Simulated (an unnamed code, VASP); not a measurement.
# Ni2N: VASP beside the unnamed code

```xyz
6
Lattice="4.5476 0.0000 0.0000 0.0000 4.5476 0.0000 0.0000 0.0000 2.8557" Properties=species:S:1:pos:R:3 pbc="T T T"
Ni    1.3487    1.3487    0.0000
Ni    0.9251    3.6225    1.4278
Ni    3.1989    3.1989    0.0000
Ni    3.6225    0.9251    1.4278
N     0.0000    0.0000    0.0000
N     2.2738    2.2738    1.4278
```

Alike in both runs: functional PBE; k mesh 4 × 4 × 6; occupations gaussian, width 0.1 eV; no spin polarisation.

The unnamed code relaxed the structure, and its values are those at the end. VASP's run is a single point on that final structure, the one shown.

```csv
,VASP,unnamed code
version,VASP 6.6.1,unnamed code
potentials or method,"VASP PAW PBE potentials, release 64 (Ni, N)","scalar-relativistic, plane waves, PAW"
plane-wave cutoff (eV),520,420
valence electrons in the cell,50,82
```

VASP gave:

```
gap on the k mesh at the Fermi level (eV) : none
pressure (GPa)                            : 0.4
rms of the force components (eV/Å)        : 0.006
```

Task: Which values does the unnamed code return?

Result: gap on the k mesh at the Fermi level (eV): none; pressure (GPa): 0.0; rms of the force components (eV/Å): 0.008.

A gap of «none» marks a metal or a gap that the smearing closes. The two sets of potentials don't hold the same shells in valence.

Caveats: the k mesh is coarse (spacing up to 0.37 Å⁻¹), so the values aren't converged; the run has no spin polarisation. Spin polarisation is off, so any magnetic state and its effect on volume and gap are missing.

How long it took:

- unnamed code: 27 s of wall time on 1 thread of an Intel Xeon Platinum 8488C (Sapphire Rapids), started by `dft run input.yaml --threads 1 --pin off --max-ram 2560MiB --backend cpu --events-out ev --progress --plain --runs-dir out`.

Each time is that of a single run on a shared host, so it is rough. The unnamed code's time covers its whole relaxation, of 7 steps. The unnamed code was a development build. These times show the scale of the cost.
